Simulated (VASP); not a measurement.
# TiAs (P4/mmm) in VASP: notebook

Aim: see how the results for TiAs move with the level of theory and the settings. Levels: PBE, revPBE+D4. Tasks: single point.

Program: VASP 6.6.1. These are calculated values, not measurements. Logs are shortened: lines on timing, memory, paths and dates and some standing lists are left out, and cuts for length are marked.

## 1. The cell of the first run

Symmetry: P4/mmm, No. 123, tetragonal system. The conventional cell has a = 3.562 Å, b = 3.562 Å, c = 2.790 Å, α = 90.00°, β = 90.00°, γ = 90.00°. Ti (site symmetry 4/mmm) has 4 As at 2.52 Å and 2 Ti at 2.79 Å within 3.3 Å. Within 3.3 Å of As (site symmetry 4/mmm) lie 4 Ti at 2.52 Å and 2 As at 2.79 Å.

## 2. Single point, PBE

Contents of INCAR:

```
ALGO     = Normal         # electronic algorithm
EDIFF    = 1E-6           # SCF threshold, eV
ENCUT    = 500            # plane-wave cutoff, eV
GGA      = PE             # functional
GGA_COMPAT= False        
ISIF     = 2              # what is computed and relaxed
ISMEAR   = -1             # smearing method
LASPH    = True           # aspherical terms in the spheres
LCHARG   = True           # write CHGCAR
LELF     = True           # ELF
LREAL    = False          # projectors in reciprocal space
LVHAR    = True         
LWAVE    = False          # write WAVECAR
NBANDS   = 16             # bands
NELM     = 120            # most SCF steps
PREC     = Accurate       # precision mode
SIGMA    = 0.05           # smearing width, eV
```

Contents of KPOINTS:

```
k-points
0
Gamma
  8 8 9
```

Contents of POSCAR:

```
TiAs
1.0
    3.5622599459      0.0000000000      0.0000000000
    0.0000000000      3.5622599459      0.0000000000
    0.0000000000      0.0000000000      2.7904649352
Ti As
1 1
Direct
    0.0000000000      0.0000000000      0.0000000000
    0.5000000000      0.5000000000      0.0000000000
```

Potentials or basis: VASP PAW PBE potentials, release 64 (Ti_sv, As).

Run with:

```sh
cat potpaw_PBE.64/Ti_sv/POTCAR potpaw_PBE.64/As/POTCAR > POTCAR
mpirun -np 1 vasp_std > vasp.out
```

OUTCAR:

```text
EDIFF = 1E-6
   ENCUT = 500
   GGA = PE
   ISIF = 2
   ISMEAR = -1
   LASPH = True
   LREAL = False
   NELM = 120
   PREC = Accurate

 ion  position               nearest neighbor table
   1  0.000  0.000  0.000-   2 2.52   2 2.52   2 2.52   2 2.52
   2  0.500  0.500  0.000-   1 2.52   1 2.52   1 2.52   1 2.52

  LATTYP: Found a simple tetragonal cell.
 ALAT       =     3.5622599459
 C/A-ratio  =     0.7833411872

  Lattice vectors:

 A1 = (   3.5622599459,   0.0000000000,   0.0000000000)
 A2 = (   0.0000000000,   3.5622599459,   0.0000000000)
 A3 = (   0.0000000000,   0.0000000000,   2.7904649352)

Analysis of symmetry for initial positions (statically):
=====================================================================
 Subroutine PRICEL returns:
 Original cell was already a primitive cell.

 Routine SETGRP: Setting up the symmetry group for a
 simple tetragonal supercell.

 Subroutine GETGRP returns: Found 16 space group operations
 (whereof 16 operations were pure point group operations)
 out of a pool of 16 trial point group operations.

The static configuration has the point symmetry D_4h.

Analysis of symmetry for dynamics (positions and initial velocities):
=====================================================================
 Subroutine PRICEL returns:
 Original cell was already a primitive cell.

 Routine SETGRP: Setting up the symmetry group for a
 simple tetragonal supercell.

 Subroutine GETGRP returns: Found 16 space group operations
 (whereof 16 operations were pure point group operations)
 out of a pool of 16 trial point group operations.

The dynamic configuration has the point symmetry D_4h.

 Subroutine INISYM returns: Found 16 space group operations
 (whereof 16 operations are pure point group operations),
 and found     1 'primitive' translations

----------------------------------------------------------------------------------------

                                     Primitive cell

  volume of cell :      35.4102

  direct lattice vectors                    reciprocal lattice vectors
     3.562259946  0.000000000  0.000000000     0.280720670  0.000000000  0.000000000
     0.000000000  3.562259946  0.000000000     0.000000000  0.280720670  0.000000000
     0.000000000  0.000000000  2.790464935     0.000000000  0.000000000  0.358363220

  length of vectors
     3.562259946  3.562259946  2.790464935     0.280720670  0.280720670  0.358363220

  position of ions in fractional coordinates (direct lattice)
     0.000000000  0.000000000  0.000000000
     0.500000000  0.500000000  0.000000000

  ion indices of the primitive-cell ions
   primitive index   ion index
                 1           1
                 2           2

----------------------------------------------------------------------------------------

 KPOINTS: k-points

Automatic generation of k-mesh.
 Grid dimensions read from file:
 generate k-points for:    8    8    9

 Generating k-lattice:

  Cartesian coordinates                     Fractional coordinates (reciprocal lattice)
     0.035090084  0.000000000  0.000000000     0.125000000  0.000000000  0.000000000
     0.000000000  0.035090084  0.000000000     0.000000000  0.125000000  0.000000000
     0.000000000  0.000000000  0.039818136     0.000000000  0.000000000  0.111111111

  Length of vectors
     0.035090084  0.035090084  0.039818136

  Shift w.r.t. Gamma in fractional coordinates (k-lattice)
     0.000000000  0.000000000  0.000000000

 Subroutine IBZKPT returns following result:
 ===========================================

 Found     75 irreducible k-points:

 Following reciprocal coordinates:
            Coordinates               Weight
  0.000000  0.000000  0.000000      1.000000
  0.125000  0.000000  0.000000      4.000000
  0.250000  0.000000  0.000000      4.000000
  0.375000  0.000000  0.000000      4.000000
  0.500000  0.000000  0.000000      2.000000
  0.125000  0.125000  0.000000      4.000000
[... 16 lines left out ...]
  0.375000  0.125000  0.111111     16.000000
  0.500000  0.125000  0.111111      8.000000
 [... further k-points ...]
   k-points           NKPTS =     75   k-points in BZ     NKDIM =     75   number of bands    NBANDS=     16
   number of dos      NEDOS =    301   number of ions     NIONS =      2
   total plane-waves  NPLWV =  15680
   dimension x,y,z NGX =    28 NGY =   28 NGZ =   20
   dimension x,y,z NGXF=    56 NGYF=   56 NGZF=   40
   ions per type =               1   1
   NGX,Y,Z   is equivalent  to a cutoff of  13.07, 13.07, 11.92 a.u.
   NGXF,Y,Z  is equivalent  to a cutoff of  26.13, 26.13, 23.83 a.u.
 SYSTEM =  unknown system
   PREC   = accura    normal or accurate (medium, high low for compatibility)
   ISTART =      0    job   : 0-new  1-cont  2-samecut
   ICHARG =      2    charge: 1-file 2-atom 10-const
   ISPIN  =      1    spin polarized calculation?
   LNONCOLLINEAR =      F non collinear calculations
   LSORBIT =      F    spin-orbit coupling
   LASPH  =      T    aspherical Exc in radial PAW
   ENCUT  =  500.0 eV  36.75 Ry    6.06 a.u.   6.49  6.49  5.09*2*pi/ulx,y,z
   NELM   =    120;   NELMIN=  2; NELMDL= -5     # of ELM steps
   EDIFF  = 0.1E-05   stopping-criterion for ELM
   LREAL  =      F    real-space projection
   EDIFFG = 0.1E-04   stopping-criterion for IOM
   NSW    =      0    number of steps for IOM
   IBRION =     -1    ionic relax: 0-MD 1-quasi-New 2-CG
   NFREE  =      0    steps in history (QN), initial steepest desc. (CG)
   ISIF   =      2    stress and relaxation
   ISYM   =      2    0-nonsym 1-usesym 2-fastsym
   POTIM  = 0.5000    time-step for ionic-motion
   TEBEG  =    0.0;   TEEND  =   0.0 temperature during run
   PSTRESS=    0.0 pullay stress
   NELECT =      17.0000    total number of electrons
   NUPDOWN=      -1.0000    fix difference up-down
   EMIN   =  10.00;   EMAX   =-10.00  energy-range for DOS
   EFERMI =   0.00;   METHOD = LEGACY
   ISMEAR =    -1;   SIGMA  =   0.05  broadening in eV -4-tet -1-fermi 0-gaus
   EFERMI_NEDOS =   21; number of points for ismear=-14 and -15
   IALGO  =     38    algorithm
   IMIX   =      4    mixing-type and parameters
     AMIX     =   0.40;   BMIX     =  1.00
     AMIX_MAG =   1.60;   BMIX_MAG =  1.00
  volume/ion in A,a.u.               =      17.71       119.48
  Fermi-wavevector in a.u.,A,eV,Ry     =   1.281883  2.422408 22.357436  1.643225
  Thomas-Fermi vector in A             =   2.414227
   LORBIT       =      0    0 simple, 1 ext, 2 COOP (PROOUT), +10 PAW based schemes
   GGA     = PE    functional components
   LHFCALC =     F    Hartree Fock is set to
   AEXX    =    0.0000 exact exchange contribution
   IVDW    =     0    specifies the selected vdW correction
   LEPSILON=     F    determine dielectric tensor
   LRPA    =     F    only Hartree local field effects (RPA)
 non-spin polarized calculation
  energy-cutoff  :      500.00
  volume of cell :       35.41
 maximum number of plane-waves:       922
 NGX is ok and might be reduce to    28
   NGX = 13   NGY = 13   NGZ = 11

 number of electron      17.0000003 magnetization

 Free energy of the ion-electron system (eV)
  ---------------------------------------------------
  ext. energy  EPLUGINS =         0.00000000
  ---------------------------------------------------
  free energy    TOTEN  =       -12.92354966 eV

  energy without entropy =      -12.90399544  energy(sigma->0) =      -12.91377255

 E-fermi :   7.8450     XC(G=0): -11.0920

 val. band max:        7.8428626716   @ k =   0.5000   0.3750   0.2222
 cond. band min:       7.8456273107   @ k =   0.5000   0.2500   0.4444
 fundamental gap:      0.0027646391
 Fermi energy:         7.8449632523

 k-point     1 :       0.0000    0.0000    0.0000
  band No.  band energies     occupation
      1     -49.2831      2.00000
      2     -25.6282      2.00000
      3     -25.6282      2.00000
      4     -25.1709      2.00000
      5      -5.6234      2.00000
      6       6.0516      2.00000
[... 8 lines left out ...]
     15      16.5712      0.00000
     16      18.5513      0.00000

 k-point     2 :       0.1250    0.0000    0.0000
  band No.  band energies     occupation
      1     -49.2825      2.00000
      2     -25.6384      2.00000
      3     -25.6263      2.00000
      4     -25.1704      2.00000
      5      -5.4814      2.00000
      6       4.7720      2.00000
[... 8 lines left out ...]
     15      16.4415      0.00000
     16      18.4581      0.00000

 k-point     3 :       0.2500    0.0000    0.0000
  band No.  band energies     occupation
      1     -49.2812      2.00000
      2     -25.6629      2.00000
      3     -25.6216      2.00000
      4     -25.1692      2.00000
      5      -5.0981      2.00000
      6       3.0971      2.00000
[... 8 lines left out ...]
     15      16.7650      0.00000
     16      18.2265      0.00000

 k-point     4 :       0.3750    0.0000    0.0000
  band No.  band energies     occupation
      1     -49.2799      2.00000
      2     -25.6873      2.00000
      3     -25.6169      2.00000
      4     -25.1680      2.00000
      5      -4.6304      2.00000
      6       1.7667      2.00000
[... 8 lines left out ...]
     15      16.3651      0.00000
     16      17.8802      0.00000
[... 324 lines left out ...]
 k-point    22 :       0.2500    0.1250    0.1111
  band No.  band energies     occupation
      1     -49.2731      2.00000
      2     -25.6539      2.00000
      3     -25.6252      2.00000
      4     -25.2292      2.00000
      5      -4.7916      2.00000
      6       3.3155      2.00000
[... 8 lines left out ...]
     15      16.6532      0.00000
     16      17.2779      0.00000

 k-point    23 :       0.3750    0.1250    0.1111
  band No.  band energies     occupation
      1     -49.2718      2.00000
      2     -25.6779      2.00000
      3     -25.6206      2.00000
      4     -25.2279      2.00000
      5      -4.3748      2.00000
      6       2.1201      2.00000
[... 8 lines left out ...]
     15      15.5922      0.00000
     16      18.3544      0.00000

 k-point    24 :       0.5000    0.1250    0.1111
  band No.  band energies     occupation
      1     -49.2713      2.00000
      2     -25.6878      2.00000
      3     -25.6186      2.00000
      4     -25.2273      2.00000
      5      -4.1720      2.00000
      6       1.6475      2.00000
[... 8 lines left out ...]
     15      14.8669      0.00000
     16      18.5031      0.00000

 [... further k-points ...]

------------------------ aborting loop because EDIFF is reached ----------------------------------------

  FORCE on cell =-STRESS in cart. coord.  units (eV):
  Direction    XX          YY          ZZ          XY          YZ          ZX
  --------------------------------------------------------------------------------------
  -------------------------------------------------------------------------------------
  Total        1.5793767      1.5793767      1.8394430      0.0000000     -0.0000000      0.0000000
  in kB       71.4609067     71.4609067     83.2279387      0.0000000     -0.0000000      0.0000000
  external PRESSURE =      75.3832507 kB  Pullay stress =       0.0000000 kB

 VOLUME and BASIS-vectors are now :
 -----------------------------------------------------------------------------
  energy-cutoff  :      500.00
  volume of cell :       35.41
      direct lattice vectors                 reciprocal lattice vectors
     3.562259946  0.000000000  0.000000000     0.280720670  0.000000000  0.000000000
     0.000000000  3.562259946  0.000000000     0.000000000  0.280720670  0.000000000
     0.000000000  0.000000000  2.790464935     0.000000000  0.000000000  0.358363220

 POSITION                                       TOTAL-FORCE (eV/Angst)
 -----------------------------------------------------------------------------------
      0.00000      0.00000      0.00000         0.000000      0.000000      0.000000
      1.78113      1.78113      0.00000         0.000000      0.000000      0.000000
 -----------------------------------------------------------------------------------
    total drift:                               -0.000000     -0.000000     -0.000000

  FREE ENERGIE OF THE ION-ELECTRON SYSTEM (eV)
  ---------------------------------------------------
  free  energy   TOTEN  =       -12.9235496610 eV

  energy  without entropy=      -12.9039954436  energy(sigma->0) =      -12.91377255
```

It took 34 s on 1 thread of AMD EPYC (Zen 3), shared host; peak memory 0.14 GiB.

What came out:

| Quantity | Value |
| --- | --- |
| Free energy | -12.9235 eV |
| Pressure | 7.5 GPa |
| Band gap on the k mesh | zero (an odd number of electrons rules out a gap without spin polarisation) |

Caveat: the cell stands under pressure; an odd number of electrons without spin polarisation forces a metal; a magnetic or distorted state may lie lower.

## 3. Single point, PBE

This run uses another cell than the first one, of 19.15 Å³/atom.

Contents of INCAR:

```
ALGO = Normal
EDIFF = 1E-6
ENCUT = 500
GGA = PE
GGA_COMPAT = False
ISIF = 2
ISMEAR = -1
LASPH = True
LCHARG = False
LREAL = False
LWAVE = False
NBANDS = 16
NELM = 120
PREC = Accurate
SIGMA = 0.05
```

KPOINTS is that of step 2.

Contents of POSCAR:

```
TiAs
1.0
    3.6566680534      0.0000000000      0.0000000000
    0.0000000000      3.6566680534      0.0000000000
    0.0000000000      0.0000000000      2.8644186943
Ti As
1 1
Direct
    0.0000000000      0.0000000000      0.0000000000
    0.5000000000      0.5000000000      0.0000000000
```

Potentials or basis: VASP PAW PBE potentials, release 64 (Ti_sv, As).

Run with:

```sh
cat potpaw_PBE.64/Ti_sv/POTCAR potpaw_PBE.64/As/POTCAR > POTCAR
mpirun -np 1 vasp_std > vasp.out
```

Run time: 27 s. Hardware: 1 thread of Intel Xeon 8481C, shared host; peak memory 0.18 GiB.

The run converged. Its results:

```yaml
Free_energy: -12.9794 eV
Pressure: -0.9 GPa
Band_gap_on_the_k_mesh: zero (an odd number of electrons rules out a gap without spin polarisation)
```

Stress tensor (GPa, compression positive):
```
-2.48  0.00  0.00
 0.00 -2.48  0.00
 0.00  0.00  2.25
```

Levels at points of the mesh, in eV from the Fermi level:
| k point | band 5 | band 6 | band 7 | band 8 | band 9 | band 10 | band 11 | band 12 |
| --- | --- | --- | --- | --- | --- | --- | --- | --- |
| (0.00, 0.00, 0.00) | -13.01 | -1.57 | -1.57 | -1.38 | -1.38 | 0.21 | 1.94 | 1.94 |
| (0.50, 0.00, 0.00) | -11.95 | -6.24 | -3.24 | -1.22 | 1.12 | 1.20 | 1.99 | 4.06 |
| (0.50, 0.50, 0.00) | -11.74 | -4.55 | -4.55 | -1.41 | 1.43 | 1.65 | 1.65 | 1.76 |

Caveat: an odd number of electrons without spin polarisation forces a metal; a magnetic or distorted state may lie lower.

## 4. Single point, revPBE+D4

This run uses another cell than the first one, of 18.48 Å³/atom.

Contents of INCAR:

```
  PREC = Accurate
  ENCUT = 500
  EDIFF = 1E-6
  ISMEAR = -1
  SIGMA = 0.05
  LREAL = False
  LASPH = True
  NELM = 120
  ALGO = Normal
  ISIF = 2
  LWAVE = False
  LCHARG = True
  GGA = RE
  IVDW = 13
  LELF = True
  LVHAR = True
  NBANDS = 16
  GGA_COMPAT = False
```

Contents of KPOINTS:

```
regular mesh
0
Gamma
  8 8 9
```

Contents of POSCAR:

```
TiAs
1.0
    3.5966283543      0.0000000000      0.0000000000
    0.0000000000      3.5966283543      0.0000000000
    0.0000000000      0.0000000000      2.8565536338
Ti As
1 1
Direct
    0.0000000000      0.0000000000      0.0000000000
    0.5000000000      0.5000000000      0.0000000000
```

Run with:

```sh
cat potpaw_PBE.64/Ti_sv/POTCAR potpaw_PBE.64/As/POTCAR > POTCAR
mpirun -np 1 vasp_std > vasp.out
```

It took 34 s on 1 thread of Intel Xeon 8481C, shared host; peak memory 0.18 GiB.

It converged, with:

| Quantity | Value |
| --- | --- |
| Free energy | -13.4422 eV |
| Pressure | 0.1 GPa |
| Band gap on the k mesh | zero (an odd number of electrons rules out a gap without spin polarisation) |
| Dispersion energy per atom | -0.567 eV |

Stress tensor (GPa, compression positive):
```
0.12 0.00 0.00
0.00 0.12 0.00
0.00 0.00 0.02
```

Levels at points of the mesh, in eV from the Fermi level:
| k point | band 4 | band 5 | band 6 | band 7 | band 8 | band 9 | band 10 | band 11 | band 12 | band 13 |
| --- | --- | --- | --- | --- | --- | --- | --- | --- | --- | --- |
| (0.00, 0.00, 0.00) | -33.22 | -13.22 | -1.69 | -1.59 | -1.33 | -1.33 | 0.22 | 2.00 | 2.00 | 3.42 |
| (0.50, 0.00, 0.00) | -33.22 | -12.05 | -6.43 | -3.36 | -1.25 | 1.05 | 1.30 | 2.05 | 4.25 | 5.21 |
| (0.50, 0.50, 0.00) | -33.21 | -11.86 | -4.67 | -4.67 | -1.38 | 1.54 | 1.66 | 1.66 | 1.92 | 2.03 |

Caveat: the PAW data sets were made with another functional, which shifts forces and pressure a little; an odd number of electrons without spin polarisation forces a metal; a magnetic or distorted state may lie lower.

## 5. Overview

```csv
level,cell,gap on the mesh (eV),pressure (GPa)
PBE,"a = 3.562, b = 3.562, c = 2.790 Å, 2 atoms",none,7.5
PBE,"a = 3.657, b = 3.657, c = 2.864 Å, 2 atoms",none,-0.9
revPBE+D4,"a = 3.597, b = 3.597, c = 2.857 Å, 2 atoms",none,0.1
```

Alike in all rows: task single point; potentials or basis VASP PAW PBE potentials, release 64 (Ti_sv, As); no spin polarisation; k mesh 8 × 8 × 9; cutoff (eV) 500; smearing fermi-dirac 0.05 eV.

Caveats: an odd number of electrons without spin polarisation forces a metal; a magnetic or distorted state may lie lower; the cell stands under pressure (at least some runs); the PAW data sets were made with another functional, which shifts forces and pressure a little (at least some runs).

Absolute energies hang on the potentials; compare differences alone.

The gap in the log of VASP goes by the Fermi energy; the results here count the filled bands.